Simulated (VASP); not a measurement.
A 63-atom supercell of ZnSe (zinc blende) holds Se vacancy in charge state +2. It is relaxed twice, with the total moment held at 0 and at 2 μB. Method: PBE GGA, VASP's PBE PAW potentials (set 64) (plane waves; VASP). Run with PREC = Normal, LREAL = Auto, ISYM = 0, NELECT = 568.0, EDIFF = 1E-5, 400 eV cut-off, 1×1×1 Γ-centred mesh, Gaussian smearing of 0.050 eV, potentials Zn Se.

The cell is charged, with a uniform compensating background. The supercell is sampled at Γ alone, which is coarse: total energies, pressure and levels can be off, energies of defects by several tenths of an eV.

Task: Which spin state lies lower, and by how much?

Result: The state with 0 μB lies lower, by 1.10 eV.

The cell is a supercell with a defect, built from ZnSe (zinc blende).
